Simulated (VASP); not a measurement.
Output of a VASP run:

### OUTCAR
```
 ion  position               nearest neighbor table
   1  0.000  0.000  0.000-   2 2.57   3 2.57   3 2.57   2 2.57   3 2.57   2 2.57
   2  0.333  0.667  0.228-   1 2.57   1 2.57   1 2.57
   3  0.667  0.333  0.772-   1 2.57   1 2.57   1 2.57
  LATTYP: Found a hexagonal cell.
 ALAT       =     3.6863173717
 C/A-ratio  =     1.7201010106
 Subroutine PRICEL returns:
 Original cell was already a primitive cell.
 Subroutine GETGRP returns: Found 12 space group operations
The static configuration has the point symmetry D_3d.
The dynamic configuration has the point symmetry D_3d.
 Subroutine INISYM returns: Found 12 space group operations
 Subroutine IBZKPT returns following result:
 Found    112 irreducible k-points:

 Following reciprocal coordinates:
            Coordinates               Weight
  0.000000  0.000000  0.000000      1.000000
  0.083333 -0.000000  0.000000      6.000000
  0.166667 -0.000000  0.000000      6.000000
  0.250000  0.000000  0.000000      6.000000
  0.333333  0.000000  0.000000      6.000000
  0.416667  0.000000  0.000000      6.000000
  0.500000  0.000000  0.000000      3.000000
  0.083333  0.083333  0.000000      6.000000
  0.166667  0.083333  0.000000     12.000000
  0.250000  0.083333  0.000000     12.000000
  0.333333  0.083333  0.000000     12.000000
  0.416667  0.083333  0.000000     12.000000
  0.166667  0.166667  0.000000      6.000000
  0.250000  0.166667  0.000000     12.000000
  0.333333  0.166667  0.000000     12.000000
  0.416667  0.166667  0.000000      6.000000
  0.250000  0.250000  0.000000      6.000000
  0.333333  0.250000  0.000000     12.000000
  0.333333  0.333333  0.000000      2.000000
  0.000000  0.000000  0.142857      2.000000
  0.083333 -0.000000  0.142857      6.000000
 -0.000000  0.083333  0.142857      6.000000
  0.166667 -0.000000  0.142857      6.000000
 -0.000000  0.166667  0.142857      6.000000
  0.250000  0.000000  0.142857      6.000000
  0.000000  0.250000  0.142857      6.000000
  0.333333  0.000000  0.142857      6.000000
  0.000000  0.333333  0.142857      6.000000
  0.416667  0.000000  0.142857      6.000000
  0.000000  0.416667  0.142857      6.000000
  0.500000  0.000000  0.142857      6.000000
  0.083333  0.083333  0.142857     12.000000
  0.166667  0.083333  0.142857     12.000000
 -0.083333  0.250000  0.142857     12.000000
  0.250000  0.083333  0.142857     12.000000
 -0.083333  0.333333  0.142857     12.000000
  0.333333  0.083333  0.142857     12.000000
 -0.083333  0.416667  0.142857     12.000000
  0.416667  0.083333  0.142857     12.000000
 -0.083333  0.500000  0.142857     12.000000
   k-points           NKPTS =    112   k-points in BZ     NKDIM =    112   number of bands    NBANDS=     48
   number of dos      NEDOS =   1001   number of ions     NIONS =      3
   total plane-waves  NPLWV =  24192
   dimension x,y,z NGX =    24 NGY =   24 NGZ =   42
   dimension x,y,z NGXF=    48 NGYF=   48 NGZF=   84
   ions per type =               1   2
   PREC   = accura    normal or accurate (medium, high low for compatibility)
   ISTART =      0    job   : 0-new  1-cont  2-samecut
   ICHARG =      2    charge: 1-file 2-atom 10-const
   ISPIN  =      1    spin polarized calculation?
   LNONCOLLINEAR =      F non collinear calculations
   LSORBIT =      F    spin-orbit coupling
   INIWAV =      1    electr: 0-lowe 1-rand  2-diag
   ENCUT  =  400.0 eV  29.40 Ry    5.42 a.u.   6.01  6.01 10.34*2*pi/ulx,y,z
   NELM   =    100;   NELMIN=  2; NELMDL= -5     # of ELM steps
   EDIFF  = 0.1E-06   stopping-criterion for ELM
   LREAL  =      F    real-space projection
   NLSPLINE    = F    spline interpolate recip. space projectors
   LMAXMIX     =    4 max onsite mixed and CHGCAR
   VOSKOWN=      0    Vosko Wilk Nusair interpolation
   EDIFFG = 0.1E-05   stopping-criterion for IOM
   NSW    =      0    number of steps for IOM
...
```

### OSZICAR
```
       N       E                     dE             d eps       ncg     rms          rms(c)
DAV:   1     0.141724236361E+03    0.14172E+03   -0.85497E+03 10760   0.373E+02
DAV:   2    -0.170507167500E+02   -0.15877E+03   -0.15116E+03 13024   0.132E+02
DAV:   3    -0.234975336873E+02   -0.64468E+01   -0.63451E+01 14704   0.236E+01
DAV:   4    -0.236194736564E+02   -0.12194E+00   -0.12170E+00 13368   0.274E+00
DAV:   5    -0.236217304861E+02   -0.22568E-02   -0.22567E-02 13864   0.337E-01    0.162E+01
DAV:   6    -0.215028363042E+02    0.21189E+01   -0.31092E+00 12472   0.552E+00    0.760E+00
DAV:   7    -0.214331126857E+02    0.69724E-01   -0.21271E-01 12368   0.154E+00    0.407E+00
DAV:   8    -0.214385030896E+02   -0.53904E-02   -0.47104E-02 13760   0.724E-01    0.500E-01
DAV:   9    -0.214377461825E+02    0.75691E-03   -0.38875E-03 12904   0.243E-01    0.360E-01
DAV:  10    -0.214380856675E+02   -0.33949E-03   -0.13183E-03 12640   0.109E-01    0.188E-01
DAV:  11    -0.214380666193E+02    0.19048E-04   -0.55712E-05 13152   0.233E-02    0.495E-02
DAV:  12    -0.214380922942E+02   -0.25675E-04   -0.26033E-05 12352   0.136E-02    0.189E-02
DAV:  13    -0.214380935273E+02   -0.12331E-05   -0.39268E-06 13168   0.591E-03    0.600E-03
DAV:  14    -0.214380937218E+02   -0.19448E-06   -0.78426E-07 12352   0.255E-03    0.151E-03
DAV:  15    -0.214380938444E+02   -0.12260E-06   -0.13356E-07 12976   0.103E-03    0.935E-04
DAV:  16    -0.214380938690E+02   -0.24651E-07   -0.11731E-08 10560   0.360E-04
   1 F= -.21438094E+02 E0= -.21438094E+02  d E =-.597601E-19
 imaginary and real dielectric function
```

**OUTCAR**
```
------------------------ aborting loop because EDIFF is reached ----------------------------------------
  FORCE on cell =-STRESS in cart. coord.  units (eV):
  Direction    XX          YY          ZZ          XY          YZ          ZX
  --------------------------------------------------------------------------------------
  Total       -0.0570162     -0.0570162      0.0818938      0.0000000      0.0000000      0.0000000
  in kB       -1.2241818     -1.2241818      1.7583246      0.0000000      0.0000000      0.0000000
  external PRESSURE =      -0.2300130 kB  Pullay stress =       0.0000000 kB
  volume of cell :       74.62
      direct lattice vectors                 reciprocal lattice vectors
     1.843158676 -3.192444496  0.000000000     0.271273443 -0.156619794  0.000000000
     1.843158676  3.192444496  0.000000000     0.271273443  0.156619794  0.000000000
     0.000000000  0.000000000  6.340838237     0.000000000  0.000000000  0.157707855
 POSITION                                       TOTAL-FORCE (eV/Angst)
 -----------------------------------------------------------------------------------
      0.00000      0.00000      0.00000         0.000000      0.000000      0.000000
      1.84316      1.06415      1.44812         0.000000      0.000000     -0.006625
      1.84316     -1.06415      4.89271        -0.000000     -0.000000      0.006625
 -----------------------------------------------------------------------------------
    total drift:                                0.000000     -0.000000      0.000000
  FREE ENERGIE OF THE ION-ELECTRON SYSTEM (eV)
  ---------------------------------------------------
  free  energy   TOTEN  =       -21.4380938690 eV

  energy  without entropy=      -21.4380938690  energy(sigma->0) =      -21.43809387

 plasma frequency squared (from intraband transitions) (eV^2)
  --------------------------------------------------------------------------------------
       0.000      -0.000      -0.000
      -0.000       0.000       0.000
      -0.000       0.000       0.000

 plasma frequency squared (from interband transitions, int dw w eps(2)(w)) (eV^2)
  --------------------------------------------------------------------------------------
     380.705       0.000      -0.000       0.000      -0.000       0.000
       0.000      -0.000     380.705       0.000       0.000      -0.000
      -0.000      -0.000       0.000       0.000     381.074       0.000
```
(Selected blocks of OUTCAR.)

POSCAR:
```
ZrS2
1
    1.8431586760    -3.1924444960     0.0000000000
    1.8431586760     3.1924444960     0.0000000000
    0.0000000000     0.0000000000     6.3408382366
Zr S
1 2
Direct
  0.0000000000   1.0000000000   0.0000000000
  0.3333330000   0.6666670000   0.2283806159
  0.6666670000   0.3333330000   0.7716193841
```

Question: Write an INCAR and KPOINTS that could have produced this output.

Answer: One answer among several that fit: the input of the run itself, PBE GGA, plane waves, VASP's PBE PAW potentials (set 64).

KPOINTS:
```
Automatic mesh
0
Gamma
12 12 7
0 0 0
```

### INCAR
```
# general
SYSTEM =ZrS2
PREC   =Accurate
ENCUT  =400
LREAL  =.FALSE.
LASPH  =.TRUE.
NBANDS =48

# electronic loop
EDIFF  =1E-7
NELM   =100
ALGO   =Normal
LMAXMIX=4

# smearing
ISMEAR =0
SIGMA  =0.01

# functional
GGA    =PE

# output
LWAVE  =.FALSE.
LCHARG =.FALSE.
NEDOS  =1001

# other
LOPTICS=.TRUE.
CSHIFT =0.1
```

POTCAR, in this order: Zr_sv S (PBE.64 set). Program: vasp_std.

The dielectric response may not be converged in the k-mesh; for small gaps it tends to come out too large. Without a dispersion term in the relaxation, distances and binding between the weakly bound layers, chains or molecules are unreliable, and so is what depends on them.

The compound is ZrS2 in the 1T layered structure. It was relaxed first, which changed the volume by +11 %.
